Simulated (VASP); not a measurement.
# AgF (P6_3mc) in VASP: a series of runs

The runs below take AgF through single point, with r2SCAN.

Everything below comes from runs of VASP 6.6.1. Logs are shortened: lines on timing, memory, paths and dates and some standing lists are left out, and cuts for length are marked.

## 1. The cell of the first run

Symmetry: P6_3mc, No. 186, hexagonal system. The conventional cell has a = 3.086 Å, b = 3.086 Å, c = 7.444 Å, α = 90.00°, β = 90.00°, γ = 120.00°. Ag (site symmetry 3m) has 4 F at 2.15 to 2.38 Å within 2.8 Å. F (site symmetry 3m) has 4 Ag at 2.15 to 2.38 Å within 2.8 Å.

## 2. Single point, r2SCAN

Contents of POSCAR:

```
AgF
1.0
    3.0859288886      0.0000000000      0.0000000000
   -1.5429644443      2.6724928118      0.0000000000
    0.0000000000      0.0000000000      7.4438726084
Ag F
2 2
Direct
    0.3333333333      0.6666666667      0.0432209601
    0.6666666667      0.3333333333      0.5432209601
    0.3333333333      0.6666666667      0.3317790399
    0.6666666667      0.3333333333      0.8317790399
```

Contents of INCAR.step1:

```
SYSTEM = AgF
PREC = Accurate
ENCUT = 520
ISMEAR = 0
SIGMA = 0.01
LREAL = .False.
LASPH = .True.
NELM = 100
NBANDS = 26
GGA = PE
ALGO = Normal
EDIFF = 1E-4
LWAVE = .True.
LCHARG = .False.
```

Contents of INCAR.step2:

```
SYSTEM = AgF
PREC = Accurate
ENCUT = 520
EDIFF = 1E-6
ISMEAR = 0
SIGMA = 0.01
LREAL = .False.
LASPH = .True.
NELM = 100
ALGO = Normal
ISIF = 2
LWAVE = .False.
LCHARG = .False.
METAGGA = R2SCAN
LMIXTAU = .True.
NBANDS = 26
ISTART = 1
```

Contents of KPOINTS:

```
regular mesh
0
Gamma
  6 6 2
  0 0 0
```

Potentials or basis: VASP PAW PBE potentials, release 64 (Ag, F).

Command:

```bash
$ cat potpaw_PBE.64/Ag/POTCAR potpaw_PBE.64/F/POTCAR > POTCAR
$ cp INCAR.step1 INCAR
$ mpirun -np 1 vasp_std > vasp.out
$ cp INCAR.step2 INCAR
$ mpirun -np 1 vasp_std > vasp.out
```

OUTCAR:

```text
SYSTEM = AgF
   PREC = Accurate
   ENCUT = 520
   EDIFF = 1E-6
   ISMEAR = 0
   LREAL = .False.
   LASPH = .True.
   NELM = 100
   ISIF = 2
   METAGGA = R2SCAN
   ISTART = 1

 ion  position               nearest neighbor table
   1  0.333  0.667  0.043-   3 2.15   4 2.38   4 2.38   4 2.38
   2  0.667  0.333  0.543-   4 2.15   3 2.38   3 2.38   3 2.38
   3  0.333  0.667  0.332-   1 2.15   2 2.38   2 2.38   2 2.38
   4  0.667  0.333  0.832-   2 2.15   1 2.38   1 2.38   1 2.38

  LATTYP: Found a hexagonal cell.
 ALAT       =     3.0859288886
 C/A-ratio  =     2.4121983614

  Lattice vectors:

 A1 = (   3.0859288886,   0.0000000000,   0.0000000000)
 A2 = (  -1.5429644443,   2.6724928118,   0.0000000000)
 A3 = (   0.0000000000,   0.0000000000,   7.4438726084)

Analysis of symmetry for initial positions (statically):
=====================================================================
 Subroutine PRICEL returns:
 Original cell was already a primitive cell.

 Routine SETGRP: Setting up the symmetry group for a
 hexagonal supercell.

 Subroutine GETGRP returns: Found 12 space group operations
 (whereof  6 operations were pure point group operations)
 out of a pool of 24 trial point group operations.

The static configuration has the point symmetry C_3v.
 The point group associated with its full space group is C_6v.

Analysis of symmetry for dynamics (positions and initial velocities):
=====================================================================
 Subroutine PRICEL returns:
 Original cell was already a primitive cell.

 Routine SETGRP: Setting up the symmetry group for a
 hexagonal supercell.

 Subroutine GETGRP returns: Found 12 space group operations
 (whereof  6 operations were pure point group operations)
 out of a pool of 24 trial point group operations.

The dynamic configuration has the point symmetry C_3v.
 The point group associated with its full space group is C_6v.

 Subroutine INISYM returns: Found 12 space group operations
 (whereof  6 operations are pure point group operations),
 and found     1 'primitive' translations

----------------------------------------------------------------------------------------

                                     Primitive cell

  volume of cell :      61.3905

  direct lattice vectors                    reciprocal lattice vectors
     3.085928889  0.000000000  0.000000000     0.324051537  0.187091242  0.000000000
    -1.542964444  2.672492812  0.000000000     0.000000000  0.374182484  0.000000000
     0.000000000  0.000000000  7.443872608     0.000000000  0.000000000  0.134338677

  length of vectors
     3.085928889  3.085928889  7.443872608     0.374182484  0.374182484  0.134338677

  position of ions in fractional coordinates (direct lattice)
     0.333333333  0.666666667  0.043220960
     0.666666667  0.333333333  0.543220960
     0.333333333  0.666666667  0.331779040
     0.666666667  0.333333333  0.831779040

  ion indices of the primitive-cell ions
   primitive index   ion index
                 1           1
                 2           2
                 3           3
                 4           4

----------------------------------------------------------------------------------------

 KPOINTS: regular mesh

Automatic generation of k-mesh.
 Grid dimensions read from file:
 generate k-points for:    6    6    2

 Generating k-lattice:

  Cartesian coordinates                     Fractional coordinates (reciprocal lattice)
     0.054008590  0.031181874  0.000000000     0.166666667 -0.000000000  0.000000000
     0.000000000  0.062363747  0.000000000     0.000000000  0.166666667  0.000000000
     0.000000000  0.000000000  0.067169339     0.000000000  0.000000000  0.500000000

  Length of vectors
     0.062363747  0.062363747  0.067169339

  Shift w.r.t. Gamma in fractional coordinates (k-lattice)
     0.000000000  0.000000000  0.000000000

 Subroutine IBZKPT returns following result:
 ===========================================

 Found     14 irreducible k-points:

 Following reciprocal coordinates:
            Coordinates               Weight
  0.000000  0.000000  0.000000      1.000000
  0.166667 -0.000000  0.000000      6.000000
  0.333333 -0.000000  0.000000      6.000000
  0.500000  0.000000  0.000000      3.000000
  0.166667  0.166667  0.000000      6.000000
  0.333333  0.166667  0.000000     12.000000
  0.333333  0.333333  0.000000      2.000000
  0.000000  0.000000  0.500000      1.000000
  0.166667 -0.000000  0.500000      6.000000
  0.333333 -0.000000  0.500000      6.000000
  0.500000  0.000000  0.500000      3.000000
  0.166667  0.166667  0.500000      6.000000
  0.333333  0.166667  0.500000     12.000000
  0.333333  0.333333  0.500000      2.000000
   k-points           NKPTS =     14   k-points in BZ     NKDIM =     14   number of bands    NBANDS=     26
   number of dos      NEDOS =    301   number of ions     NIONS =      4
   total plane-waves  NPLWV =  32256
   dimension x,y,z NGX =    24 NGY =   24 NGZ =   56
   dimension x,y,z NGXF=    48 NGYF=   48 NGZF=  112
   ions per type =               2   2
   NGX,Y,Z   is equivalent  to a cutoff of  12.93, 12.93, 12.51 a.u.
   NGXF,Y,Z  is equivalent  to a cutoff of  25.86, 25.86, 25.01 a.u.
 SYSTEM =  AgF
   PREC   = accura    normal or accurate (medium, high low for compatibility)
   ISTART =      1    job   : 0-new  1-cont  2-samecut
   ICHARG =      0    charge: 1-file 2-atom 10-const
   ISPIN  =      1    spin polarized calculation?
   LNONCOLLINEAR =      F non collinear calculations
   LSORBIT =      F    spin-orbit coupling
   LASPH  =      T    aspherical Exc in radial PAW
   ENCUT  =  520.0 eV  38.22 Ry    6.18 a.u.   5.74  5.74 13.84*2*pi/ulx,y,z
   NELM   =    100;   NELMIN=  2; NELMDL=  0     # of ELM steps
   EDIFF  = 0.1E-05   stopping-criterion for ELM
   LREAL  =      F    real-space projection
   EDIFFG = 0.1E-04   stopping-criterion for IOM
   NSW    =      0    number of steps for IOM
   IBRION =     -1    ionic relax: 0-MD 1-quasi-New 2-CG
   NFREE  =      0    steps in history (QN), initial steepest desc. (CG)
   ISIF   =      2    stress and relaxation
   ISYM   =      2    0-nonsym 1-usesym 2-fastsym
   POTIM  = 0.5000    time-step for ionic-motion
   TEBEG  =    0.0;   TEEND  =   0.0 temperature during run
   PSTRESS=    0.0 pullay stress
   NELECT =      36.0000    total number of electrons
   NUPDOWN=      -1.0000    fix difference up-down
   EMIN   =  10.00;   EMAX   =-10.00  energy-range for DOS
   EFERMI =   0.00;   METHOD = LEGACY
   ISMEAR =     0;   SIGMA  =   0.01  broadening in eV -4-tet -1-fermi 0-gaus
   EFERMI_NEDOS =   21; number of points for ismear=-14 and -15
   IALGO  =     38    algorithm
   IMIX   =      4    mixing-type and parameters
     AMIX     =   0.40;   BMIX     =  1.00
     AMIX_MAG =   1.60;   BMIX_MAG =  1.00
  volume/ion in A,a.u.               =      15.35       103.57
  Fermi-wavevector in a.u.,A,eV,Ry     =   1.370278  2.589449 25.547122  1.877660
  Thomas-Fermi vector in A             =   2.496078
   LORBIT       =      0    0 simple, 1 ext, 2 COOP (PROOUT), +10 PAW based schemes
   METAGGA = R2SCAN    functional components
   LHFCALC =     F    Hartree Fock is set to
   AEXX    =    0.0000 exact exchange contribution
   IVDW    =     0    specifies the selected vdW correction
   LEPSILON=     F    determine dielectric tensor
   LRPA    =     F    only Hartree local field effects (RPA)
 non-spin polarized calculation
 Gauss-broadening in eV      SIGMA  =   0.01
  energy-cutoff  :      520.00
  volume of cell :       61.39
 maximum number of plane-waves:      1672
 NGX is ok and might be reduce to    24
   NGX = 11   NGY = 11   NGZ = 27

 number of electron      35.9999983 magnetization

 Free energy of the ion-electron system (eV)
  ---------------------------------------------------
  ext. energy  EPLUGINS =         0.00000000
  ---------------------------------------------------
  free energy    TOTEN  =       -53.21936468 eV

  energy without entropy =      -53.21936468  energy(sigma->0) =      -53.21936468

 E-fermi :   2.4286     XC(G=0): -10.9912

 val. band max:        2.3103950833   @ k =   0.3333   0.1667   0.0000
 cond. band min:       3.0245662091   @ k =   0.0000   0.0000   0.0000
 fundamental gap:      0.7141711258
 Fermi energy:         2.4285969516

 k-point     1 :       0.0000    0.0000    0.0000
  band No.  band energies     occupation
      1     -20.8137      2.00000
      2     -20.7340      2.00000
      3      -3.0754      2.00000
      4      -2.7375      2.00000
      5      -1.1135      2.00000
      6      -1.1134      2.00000
[... 18 lines left out ...]
     25      21.9566      0.00000
     26      22.4210      0.00000

 k-point     2 :       0.1667   -0.0000    0.0000
  band No.  band energies     occupation
      1     -20.7596      2.00000
      2     -20.6899      2.00000
      3      -2.8714      2.00000
      4      -2.6628      2.00000
      5      -1.5276      2.00000
      6      -1.1658      2.00000
[... 18 lines left out ...]
     25      19.2931      0.00000
     26      20.1604      0.00000

 k-point     3 :       0.3333   -0.0000    0.0000
  band No.  band energies     occupation
      1     -20.6469      2.00000
      2     -20.6033      2.00000
      3      -2.7417      2.00000
      4      -2.6574      2.00000
      5      -2.0228      2.00000
      6      -1.6767      2.00000
[... 18 lines left out ...]
     25      17.8211      0.00000
     26      17.8782      0.00000

 k-point     4 :       0.5000    0.0000    0.0000
  band No.  band energies     occupation
      1     -20.5867      2.00000
      2     -20.5619      2.00000
      3      -2.8248      2.00000
      4      -2.7410      2.00000
      5      -2.2007      2.00000
      6      -1.8736      2.00000
[... 18 lines left out ...]
     25      17.5657      0.00000
     26      18.1609      0.00000
[... 206 lines left out ...]
      1     -20.6504      2.00000
      2     -20.6504      2.00000
      3      -2.6570      2.00000
      4      -2.6570      2.00000
      5      -1.7245      2.00000
      6      -1.7245      2.00000
[... 18 lines left out ...]
     25      16.7224      0.00000
     26      16.7224      0.00000

 k-point    13 :       0.3333    0.1667    0.5000
  band No.  band energies     occupation
      1     -20.5746      2.00000
      2     -20.5746      2.00000
      3      -2.5921      2.00000
      4      -2.5921      2.00000
      5      -2.1067      2.00000
      6      -2.1067      2.00000
[... 18 lines left out ...]
     25      16.0183      0.00000
     26      16.0183      0.00000

 k-point    14 :       0.3333    0.3333    0.5000
  band No.  band energies     occupation
      1     -20.5495      2.00000
      2     -20.5495      2.00000
      3      -2.5454      2.00000
      4      -2.5454      2.00000
      5      -2.0132      2.00000
      6      -2.0132      2.00000
[... 18 lines left out ...]
     25      17.3240      0.00000
     26      17.3240      0.00000

------------------------ aborting loop because EDIFF is reached ----------------------------------------

  FORCE on cell =-STRESS in cart. coord.  units (eV):
  Direction    XX          YY          ZZ          XY          YZ          ZX
  --------------------------------------------------------------------------------------
  -------------------------------------------------------------------------------------
  Total        0.0123951      0.0123951      0.1381170      0.0000000      0.0000000      0.0000000
  in kB        0.3234895      0.3234895      3.6045948      0.0000000      0.0000000      0.0000000
  external PRESSURE =       1.4171912 kB  Pullay stress =       0.0000000 kB

 VOLUME and BASIS-vectors are now :
 -----------------------------------------------------------------------------
  energy-cutoff  :      520.00
  volume of cell :       61.39
      direct lattice vectors                 reciprocal lattice vectors
     3.085928889  0.000000000  0.000000000     0.324051537  0.187091242  0.000000000
    -1.542964444  2.672492812  0.000000000     0.000000000  0.374182484  0.000000000
     0.000000000  0.000000000  7.443872608     0.000000000  0.000000000  0.134338677

 POSITION                                       TOTAL-FORCE (eV/Angst)
 -----------------------------------------------------------------------------------
     -0.00000      1.78166      0.32173        -0.000000      0.000000      0.016408
      1.54296      0.89083      4.04367         0.000000     -0.000000      0.016408
     -0.00000      1.78166      2.46972        -0.000000      0.000000     -0.016408
      1.54296      0.89083      6.19166         0.000000      0.000000     -0.016408
 -----------------------------------------------------------------------------------
    total drift:                               -0.000000      0.000000      0.018384

  FREE ENERGIE OF THE ION-ELECTRON SYSTEM (eV)
  ---------------------------------------------------
  free  energy   TOTEN  =       -53.2193646825 eV

  energy  without entropy=      -53.2193646825  energy(sigma->0) =      -53.21936468
```

Run time: 78 s. Hardware: 1 thread of AMD EPYC 7R13 (Zen 3), shared host; peak memory 0.16 GiB.

Results:

| Item | Value |
| --- | --- |
| Free energy | -53.2194 eV |
| Pressure | 0.1 GPa |
| Largest force | 0.016 eV/Å |
| Band gap on the k mesh | 0.71 eV (least direct gap 1.15 eV) |

Forces in eV/Å, atoms in the order of the input:
```
Ag   0.000  0.000  0.016
Ag   0.000  0.000  0.016
F    0.000  0.000 -0.016
F    0.000  0.000 -0.016
```

Stress tensor (GPa, compression positive):
```
0.03 0.00 0.00
0.00 0.03 0.00
0.00 0.00 0.36
```

Levels at points of the mesh, in eV from the valence-band top:
| k point | band 16 | band 17 | band 18 | band 19 | band 20 | band 21 |
| --- | --- | --- | --- | --- | --- | --- |
| (0.00, 0.00, 0.00) | -1.34 | -0.44 | -0.44 | 0.71 | 3.99 | 6.45 |
| (0.50, 0.00, 0.00) | -0.27 | -0.21 | -0.16 | 5.54 | 5.86 | 7.22 |
| (0.00, 0.00, 0.50) | -0.79 | -0.79 | -0.79 | 2.04 | 2.04 | 8.99 |
| (0.50, 0.00, 0.50) | -0.69 | -0.35 | -0.35 | 5.59 | 5.59 | 7.81 |

Caveat: the k points lie up to 0.42 Å⁻¹ apart; the PAW data sets were made with another functional, which shifts forces and pressure a little. A k mesh can miss the band edges.

[end of part 1 of 2]
